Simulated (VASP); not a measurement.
# ZrB2 with r2SCAN: from relaxation to properties, part 4 of 5

Wanted: the relaxed cell of ZrB2 and its properties. The start is a cell from a database of measured crystal structures.

VASP 6.6.1, plane waves and PAW; the level of theory is named at each step.

Still holding for the runs below: The k-mesh is coarse for a metal.

So far. Step 5 (Total and projected DOS (r2SCAN)): The finer mesh and the other smearing move the Fermi level by +0.39 eV from the 7×7×6 run, one measure of the sampling error in the zero of the bands above. Of the states within 0.3 eV of the Fermi level, the largest shares in the PAW spheres are Zr d 51 % and B p 14 %. The rest lies in smaller channels or between the spheres. Step 6 (Zone-centre phonons (r2SCAN)): The three acoustic modes lie within 0.1 cm⁻¹ of zero, and all others are real.

## (7) Field gradients at the nuclei (r2SCAN)

Level of this step: r2SCAN; plane waves and PAW (Zr_sv, B) (VASP).

Field gradients probe how far the charge around each nucleus departs from cubic symmetry; LASPH keeps the non-spherical terms inside the spheres.

File INCAR:

```
SYSTEM = ZrB2
PREC = Accurate
ENCUT = 420
EDIFF = 1E-07
NELM = 100
ISMEAR = 0
SIGMA = 0.05
LREAL = .FALSE.
ALGO = Normal
METAGGA = R2SCAN
LASPH = .TRUE.
NBANDS = 15
LORBIT = 11
LWAVE = .FALSE.
LCHARG = .FALSE.
KPAR = 2
LEFG = .TRUE.
```

File POSCAR:

```
ZrB2
1.0
    3.1690453248      0.0000000000      0.0000000000
   -1.5845226624      2.7444737571      0.0000000000
    0.0000000000      0.0000000000      3.5490419465
Zr B
1 2
Direct
    0.0000000000      0.0000000000      0.0000000000
    0.3333333333      0.6666666667      0.5000000000
    0.6666666667      0.3333333333      0.5000000000
```

File KPOINTS:

```
Automatic mesh
0
Gamma
7 7 6
0 0 0
```

The projector-augmented-wave data sets are Zr_sv and B (PBE family, release 64).

Launch:

```console
$ mpirun -np 2 vasp_std
```

The program printed:

```text
[... set-up lines as in an earlier step ...]
 entering main loop
       N       E                     dE             d eps       ncg     rms          rms(c)
DAV:   1     0.725370192026E+02    0.72537E+02   -0.88437E+03   960   0.105E+03
DAV:   2    -0.453725194784E+02   -0.11791E+03   -0.11319E+03  1247   0.291E+02
DAV:   3    -0.493887444301E+02   -0.40162E+01   -0.39998E+01  1520   0.459E+01
DAV:   4    -0.494412617389E+02   -0.52517E-01   -0.52511E-01  1111   0.527E+00
DAV:   5    -0.494423014580E+02   -0.10397E-02   -0.10397E-02  1511   0.528E-01    0.232E+01
DAV:   6    -0.406777340525E+02    0.87646E+01   -0.66429E+00  1306   0.210E+01    0.731E+00
DAV:   7    -0.406083081232E+02    0.69426E-01   -0.74076E-01  1179   0.663E+00    0.183E+00
DAV:   8    -0.406214416246E+02   -0.13134E-01   -0.46952E-02  1196   0.181E+00    0.111E+00
DAV:   9    -0.406272304181E+02   -0.57888E-02   -0.82749E-03  1323   0.893E-01    0.987E-02
DAV:  10    -0.406275726477E+02   -0.34223E-03   -0.40851E-04  1193   0.175E-01    0.525E-02
DAV:  11    -0.406276202008E+02   -0.47553E-04   -0.63952E-05  1170   0.787E-02    0.120E-02
DAV:  12    -0.406276200751E+02    0.12572E-06   -0.15312E-06  1191   0.116E-02    0.247E-03
DAV:  13    -0.406276199370E+02    0.13804E-06   -0.49199E-07  1150   0.616E-03    0.757E-04
DAV:  14    -0.406276201241E+02   -0.18706E-06   -0.50122E-08   543   0.182E-03    0.401E-04
DAV:  15    -0.406276201365E+02   -0.12419E-07   -0.76350E-09   536   0.709E-04
ion   1
     0.0000000    -0.0000000    -0.0000000    -1.2325850     0.0000000    -0.0000000
     0.0000523    -0.0000000    -0.0000000    -1.2325850     0.0000000    -0.0000000
     0.0000720    -0.0000000    -0.0000000    -1.2325850     0.0000000    -0.0000000
     0.0000992    -0.0000000    -0.0000000    -1.2325851     0.0000000    -0.0000000
     0.0001366    -0.0000000    -0.0000000    -1.2325851     0.0000000    -0.0000000

     0.0000000    -0.0000000     0.0000000   -30.3775457     0.0000000    -0.0000003
     0.0000523    -0.0000000     0.0000000   -30.3772210     0.0000000    -0.0000003
     0.0000720    -0.0000000     0.0000000   -30.3771240     0.0000000    -0.0000003
     0.0000992    -0.0000000     0.0000000   -30.3770177     0.0000000    -0.0000003
     0.0001366    -0.0000000     0.0000000   -30.3769304     0.0000000    -0.0000003

ion   2
     0.0000000    -0.0000000     0.0000000    -2.4466162     0.0000000    -0.0000000
     0.0000257    -0.0000000     0.0000000    -2.4466162     0.0000000    -0.0000000
     0.0000354    -0.0000000     0.0000000    -2.4466162     0.0000000    -0.0000000
     0.0000487    -0.0000000     0.0000000    -2.4466162     0.0000000    -0.0000000
     0.0000671    -0.0000000     0.0000000    -2.4466162     0.0000000    -0.0000000

     0.0000000    -0.0000000     0.0000000    -2.9308647     0.0000000    -0.0000000
     0.0000257    -0.0000000     0.0000000    -2.9308646     0.0000000    -0.0000000
     0.0000354    -0.0000000     0.0000000    -2.9308646     0.0000000    -0.0000000
     0.0000487    -0.0000000     0.0000000    -2.9308645     0.0000000    -0.0000000
     0.0000671    -0.0000000     0.0000000    -2.9308644     0.0000000    -0.0000000

ion   3
     0.0000000    -0.0000000    -0.0000000    -2.4466162    -0.0000000    -0.0000000
     0.0000257    -0.0000000    -0.0000000    -2.4466162    -0.0000000    -0.0000000
     0.0000354    -0.0000000    -0.0000000    -2.4466162    -0.0000000    -0.0000000
     0.0000487    -0.0000000    -0.0000000    -2.4466162    -0.0000000    -0.0000000
     0.0000671    -0.0000000    -0.0000000    -2.4466162    -0.0000000    -0.0000000

     0.0000000    -0.0000000    -0.0000000    -2.9308647    -0.0000000    -0.0000000
     0.0000257    -0.0000000    -0.0000000    -2.9308646    -0.0000000    -0.0000000
     0.0000354    -0.0000000    -0.0000000    -2.9308646    -0.0000000    -0.0000000
     0.0000487    -0.0000000    -0.0000000    -2.9308645    -0.0000000    -0.0000000
     0.0000671    -0.0000000    -0.0000000    -2.9308644    -0.0000000    -0.0000000

   1 F= -.40627620E+02 E0= -.40627331E+02  d E =-.578297E-03
```

Elapsed: 23 s, on 2 MPI ranks of Intel Xeon Platinum 8259CL at 2.50GHz (Skylake/Cascade Lake), shared host; peak memory 0.26 GiB; 42 s of CPU time.

From OUTCAR (step 7):

```text
   NELECT =      18.0000    total number of electrons

 E-fermi :  10.3661

 k-point     1 :       0.0000    0.0000    0.0000
  band No.  band energies     occupation
    ...
      5      -3.0281      2.00000
      6       7.8546      2.00000
      7       7.8546      2.00000
      8       7.9148      2.00000
      9       7.9481      2.00000
     10      14.2056      0.00000
     11      14.2056      0.00000
     12      14.9747      0.00000
     13      14.9747      0.00000
     14      15.5729      0.00000
    ...

  Total        0.0007549      0.0007549      0.0040551      0.0000000      0.0000000      0.0000000
  in kB        0.0391854      0.0391854      0.2104815      0.0000000      0.0000000      0.0000000
  external PRESSURE =       0.0962841 kB  Pullay stress =       0.0000000 kB

 POSITION                                       TOTAL-FORCE (eV/Angst)
 -----------------------------------------------------------------------------------
      0.00000      0.00000      0.00000         0.000000     -0.000000      0.000000
     -0.00000      1.82965      1.77452         0.000000      0.000000      0.000000
      1.58452      0.91482      1.77452        -0.000000     -0.000000      0.000000
 -----------------------------------------------------------------------------------
    total drift:                               -0.000000      0.000000      0.000000

  FREE ENERGIE OF THE ION-ELECTRON SYSTEM (eV)
  ---------------------------------------------------
  free  energy   TOTEN  =       -40.6276201365 eV

  energy  without entropy=      -40.6270418399  energy(sigma->0) =      -40.62733099

 Electric field gradients after diagonalization (V/A^2)
 (convention: |V_zz| > |V_xx| > |V_yy|)
----------------------------------------------------------------------
 ion       V_xx      V_yy      V_zz     asymmetry (V_yy - V_xx)/ V_zz
----------------------------------------------------------------------
   1     -19.165   -19.164    38.329       0.000
   2      -1.221    -1.221     2.442       0.000
   3      -1.221    -1.221     2.442       0.000
----------------------------------------------------------------------

[... 9 parts as in an earlier step ...]

[... 8 further parts left out ...]
```

Numbers from this step:

```
SCF cycles           : 15
irreducible k-points : 32
Fermi energy         : 10.37 eV
pressure             : 0.009628 GPa
```

Electric field gradients, by row:

| atom | Vxx (V/Å²) | Vyy (V/Å²) | Vzz (V/Å²) | asymmetry |
| --- | --- | --- | --- | --- |
| Zr1 | -19.16 | -19.16 | 38.33 | 0 |
| B2 | -1.221 | -1.221 | 2.442 | 0 |
| B3 | -1.221 | -1.221 | 2.442 | 0 |

The largest gradient, 38.33 V/Å², sits on Zr1; times the quadrupole moment of a nucleus that has one, it gives the coupling that NMR and NQR see.

## (8) Band structure (r2SCAN + SOC)

This step: r2SCAN, spin-orbit coupling; plane waves and PAW (Zr_sv, B) (VASP 6.6.1).

The mesh alone shows little of the dispersion and can miss band extrema, so KPOINTS_OPT adds a path through the symmetry points after the self-consistent cycle. Spin-orbit coupling needs spinors and the noncollinear program, where each band holds one electron.

File INCAR:

```
SYSTEM = ZrB2
PREC = Accurate
ENCUT = 420
EDIFF = 1E-06
NELM = 100
ISMEAR = 0
SIGMA = 0.05
LREAL = .FALSE.
ALGO = Normal
METAGGA = R2SCAN
LASPH = .TRUE.
LNONCOLLINEAR = .TRUE.
MAGMOM = 0 0 0 0 0 0 0 0 0
NBANDS = 30
GGA_COMPAT = .FALSE.
LSORBIT = .TRUE.
LMAXMIX = 4
LORBIT = 11
LWAVE = .FALSE.
LCHARG = .FALSE.
KPAR = 2
```

POSCAR is that of step 7.

File KPOINTS:

```
Automatic mesh
0
Gamma
6 6 5
0 0 0
```

File KPOINTS_OPT:

```
Line mode
16
Line-mode
Reciprocal
  0.00000000   0.00000000   0.00000000 GAMMA
  0.50000000   0.00000000   0.00000000 M

  0.50000000   0.00000000   0.00000000 M
  0.33333333   0.33333333   0.00000000 K

  0.33333333   0.33333333   0.00000000 K
  0.00000000   0.00000000   0.00000000 GAMMA

  0.00000000   0.00000000   0.00000000 GAMMA
  0.00000000   0.00000000   0.50000000 A

  0.00000000   0.00000000   0.50000000 A
  0.50000000   0.00000000   0.50000000 L

  0.50000000   0.00000000   0.50000000 L
  0.33333333   0.33333333   0.50000000 H

  0.33333333   0.33333333   0.50000000 H
  0.00000000   0.00000000   0.50000000 A

  0.50000000   0.00000000   0.50000000 L
  0.50000000   0.00000000   0.00000000 M

  0.33333333   0.33333333   0.00000000 K
  0.33333333   0.33333333   0.50000000 H
```

Launch:

```console
$ mpirun -np 2 vasp_ncl
```

The program printed:

```text
[... set-up lines as in an earlier step ...]
 entering main loop
       N       E                     dE             d eps       ncg     rms          rms(c)
DAV:   1     0.868682256905E+02    0.86868E+02   -0.84673E+03  1260   0.105E+03
DAV:   2    -0.410329842266E+02   -0.12790E+03   -0.12390E+03  1456   0.313E+02
DAV:   3    -0.493092009670E+02   -0.82762E+01   -0.81967E+01  2308   0.585E+01
DAV:   4    -0.494874669447E+02   -0.17827E+00   -0.17777E+00  1676   0.812E+00
DAV:   5    -0.494901750205E+02   -0.27081E-02   -0.27077E-02  1746   0.900E-01    0.232E+01
DAV:   6    -0.406838168213E+02    0.88064E+01   -0.60753E+00  1660   0.212E+01    0.718E+00
DAV:   7    -0.406299225054E+02    0.53894E-01   -0.61799E-01  1582   0.655E+00    0.208E+00
DAV:   8    -0.406476521119E+02   -0.17730E-01   -0.62986E-02  1674   0.178E+00    0.100E+00
DAV:   9    -0.406525002527E+02   -0.48481E-02   -0.65079E-03  1606   0.807E-01    0.235E-01
DAV:  10    -0.406529098194E+02   -0.40957E-03   -0.39206E-04  1746   0.166E-01    0.112E-01
DAV:  11    -0.406530267263E+02   -0.11691E-03   -0.75281E-05  1450   0.896E-02    0.437E-02
DAV:  12    -0.406530461186E+02   -0.19392E-04   -0.26177E-05  1472   0.515E-02    0.682E-03
DAV:  13    -0.406530453040E+02    0.81465E-06   -0.13616E-06  1428   0.115E-02
   1 F= -.40653045E+02 E0= -.40652454E+02  d E =-.118360E-02  mag=     0.0000     0.0000     0.0000
 Start KPOINTS_OPT (optional k-point list driver)
k-point batch [1-21\144]
       N       E                     dE             ncg
DAV:   1     0.301491797129E+03   -0.66745E+04     1260
DAV:   2    -0.256768308769E+04   -0.28692E+04     1452
DAV:   3    -0.274264144784E+04   -0.17496E+03     2284
DAV:   4    -0.274612404298E+04   -0.34826E+01     1626
DAV:   5    -0.274618512474E+04   -0.61082E-01     1766
DAV:   6    -0.274618570286E+04   -0.57812E-03     1668
DAV:   7    -0.274618571116E+04   -0.82982E-05     1596
DAV:   8    -0.274618571121E+04   -0.53976E-07     1172
[...]
k-point batch [127-144\144]
       N       E                     dE             ncg
DAV:   1     0.176213604737E+04   -0.12208E+05     1080
DAV:   2    -0.577815488946E+03   -0.23400E+04     1256
DAV:   3    -0.700814667104E+03   -0.12300E+03     1880
DAV:   4    -0.703127548901E+03   -0.23129E+01     1434
DAV:   5    -0.703191266172E+03   -0.63717E-01     1544
DAV:   6    -0.703191547717E+03   -0.28154E-03     1398
DAV:   7    -0.703191553671E+03   -0.59536E-05     1470
DAV:   8    -0.703191553754E+03   -0.82914E-07     1006
```

It took 3.7 min on 2 MPI ranks; peak memory 0.43 GiB; 7.4 min of CPU time.

From OUTCAR (step 8):

```text
   k-points           NKPTS =     21   k-points in BZ     NKDIM =     21   number of bands    NBANDS=     30

   NELECT =      18.0000    total number of electrons

 E-fermi :  10.2387

 k-point     1 :       0.0000    0.0000    0.0000
  band No.  band energies     occupation
    ...
     14       7.8676      1.00000
     15       7.9164      1.00000
     16       7.9164      1.00000
     17       7.9487      1.00000
     18       7.9487      1.00000
     19      14.1661      0.00000
     20      14.1661      0.00000
     21      14.2327      0.00000
     22      14.2327      0.00000
     23      14.9391      0.00000
    ...

  Total        0.0982475      0.0982475     -0.0956046      0.0000000      0.0000000     -0.0000000
  in kB        5.0995688      5.0995688     -4.9623867      0.0000000      0.0000000     -0.0000000
  external PRESSURE =       1.7455836 kB  Pullay stress =       0.0000000 kB

 POSITION                                       TOTAL-FORCE (eV/Angst)
 -----------------------------------------------------------------------------------
      0.00000      0.00000      0.00000        -0.000000      0.000000      0.000000
     -0.00000      1.82965      1.77452        -0.000000      0.000000      0.000000
      1.58452      0.91482      1.77452         0.000000     -0.000000     -0.000000
 -----------------------------------------------------------------------------------
    total drift:                               -0.000000      0.000000     -0.000000

  FREE ENERGIE OF THE ION-ELECTRON SYSTEM (eV)
  ---------------------------------------------------
  free  energy   TOTEN  =       -40.6530453040 eV

  energy  without entropy=      -40.6518617050  energy(sigma->0) =      -40.65245350

 Spin-Orbit-Coupling matrix elements
 Ion:    1  E_soc:     -0.1329135
 Ion:    2  E_soc:     -0.0000198
 Ion:    3  E_soc:     -0.0000198

 magnetization (x)
# of ion       s       p       d       tot
------------------------------------------
    1       -0.000   0.000  -0.000  -0.000
    2        0.000   0.000   0.000   0.000
    3        0.000   0.000   0.000   0.000
--------------------------------------------------
tot         -0.000   0.000  -0.000   0.000

 magnetization (y)
# of ion       s       p       d       tot
------------------------------------------
    1        0.000   0.000   0.000   0.000
    2        0.000   0.000   0.000   0.000
    3        0.000   0.000   0.000   0.000
--------------------------------------------------
tot          0.000   0.000   0.000   0.000

 magnetization (z)
# of ion       s       p       d       tot
------------------------------------------
    1        0.000  -0.000   0.000   0.000
    2        0.000   0.000   0.000   0.000
    3        0.000   0.000   0.000   0.000
--------------------------------------------------
tot          0.000  -0.000   0.000   0.000

[... 6 parts as in an earlier step ...]

[... 10 further parts left out ...]
```

Numbers from this step:

* SCF cycles: 13
* bands: 30
* irreducible k-points: 21
* free energy (TOTEN): -40.65 eV
* energy at zero smearing: -40.65 eV
* Fermi energy: 10.24 eV
* pressure: 0.1746 GPa

On-site spin-orbit energy by atom:

| atom | on-site spin-orbit energy (eV) |
| --- | --- |
| Zr1 | -0.133 |
| B2 | 0.000 |
| B3 | 0.000 |

Electronic bands along the path, in eV, zero at the Fermi level; # counts the bands kept:

| point | #5 | #6 | #7 | #8 | #9 | #10 | #11 | #12 |
| --- | --- | --- | --- | --- | --- | --- | --- | --- |
| Γ | -2.37 | -2.37 | -2.32 | -2.32 | -2.29 | -2.29 | 3.93 | 3.93 |
| 0.53 of the way | -3.26 | -3.26 | -2.60 | -2.60 | -1.73 | -1.73 | 2.66 | 2.66 |
| M | -3.79 | -3.79 | -2.94 | -2.94 | -2.42 | -2.42 | 2.63 | 2.63 |
| 0.53 of the way | -5.20 | -5.20 | -3.35 | -3.35 | -0.41 | -0.41 | -0.21 | -0.21 |
| K | -6.91 | -6.91 | -2.27 | -2.27 | -2.25 | -2.25 | 1.94 | 1.94 |
| 0.47 of the way | -3.91 | -3.91 | -3.30 | -3.30 | -0.58 | -0.58 | 1.51 | 1.51 |
| Γ | -2.37 | -2.37 | -2.32 | -2.32 | -2.29 | -2.29 | 3.93 | 3.93 |
| 0.53 of the way | -1.73 | -1.73 | -1.70 | -1.70 | 0.61 | 0.61 | 1.62 | 1.62 |
| A | -0.68 | -0.68 | -0.68 | -0.68 | 0.74 | 0.74 | 0.78 | 0.78 |
| 0.53 of the way | -4.99 | -4.99 | -3.51 | -3.51 | -1.47 | -1.47 | 3.17 | 3.17 |
| L | -4.51 | -4.51 | -4.00 | -4.00 | -1.91 | -1.91 | 4.25 | 4.25 |
| 0.47 of the way | -4.74 | -4.74 | -3.48 | -3.48 | -2.12 | -2.12 | 4.38 | 4.38 |
| H | -4.94 | -4.94 | -2.60 | -2.60 | -2.49 | -2.49 | 4.61 | 4.61 |
| 0.47 of the way | -4.67 | -4.67 | -4.02 | -4.02 | -1.87 | -1.87 | 3.18 | 3.18 |
| A | -0.68 | -0.68 | -0.68 | -0.68 | 0.74 | 0.74 | 0.78 | 0.78 |
| jump to L | -4.51 | -4.51 | -4.00 | -4.00 | -1.91 | -1.91 | 4.25 | 4.25 |
| 0.47 of the way | -3.92 | -3.92 | -2.90 | -2.90 | -2.66 | -2.66 | 2.00 | 2.00 |
| M | -3.79 | -3.79 | -2.94 | -2.94 | -2.42 | -2.42 | 2.63 | 2.63 |
| jump to K | -6.91 | -6.91 | -2.27 | -2.27 | -2.25 | -2.25 | 1.94 | 1.94 |
| 0.47 of the way | -6.11 | -6.11 | -2.50 | -2.50 | -2.42 | -2.42 | 3.68 | 3.68 |
| H | -4.94 | -4.94 | -2.60 | -2.60 | -2.49 | -2.49 | 4.61 | 4.61 |

Of the projections kept (Zr, B), the largest for each band there; the rest of the weight can lie on other orbitals:

| point | #5 | #6 | #7 | #8 | #9 | #10 | #11 | #12 |
| --- | --- | --- | --- | --- | --- | --- | --- | --- |
| Γ | B 0.62 | B 0.62 | Zr 0.98 | Zr 0.98 | B 0.85 | B 0.85 | Zr 1.00 | Zr 1.00 |
| M | Zr 0.57 | Zr 0.57 | B 0.96 | B 0.96 | Zr 0.87 | Zr 0.87 | B 0.94 | B 0.94 |
| K | B 0.72 | B 0.72 | Zr 0.60 | Zr 0.60 | Zr 0.59 | Zr 0.59 | Zr 0.81 | Zr 0.81 |
| Γ | B 0.62 | B 0.62 | Zr 0.98 | Zr 0.98 | B 0.85 | B 0.85 | Zr 1.00 | Zr 1.00 |
| A | B 1.00 | B 1.00 | B 1.00 | B 1.00 | Zr 0.79 | Zr 0.79 | Zr 0.79 | Zr 0.79 |
| L | B 0.71 | B 0.71 | Zr 0.73 | Zr 0.73 | B 0.72 | B 0.72 | Zr 0.96 | Zr 0.96 |

There is no gap at this level.

Of the bands kept, 4 cross the Fermi level on this path (spinor bands, one electron each).

(Continued in part 5 of 5.)

[Lines on the potential files, build, host, timing and source positions are cut from VASP's logs without a mark.]

[Logs are printed without paths, hosts, clocks, repeated set-up lines and the standing remarks that a program may print on its own settings, such as how far it seeks lower states.]

[Hosts, paths, dates, database ids (printed as entryN), source tags and the programs' standing remarks are cut or masked in the printed files.]

[A measured line is paired with the nearest computed mode of its activity, which favours agreement.]

[In band tables of VASP the shares of atoms and orbitals are scaled to a sum of 1 inside the atoms' spheres.]
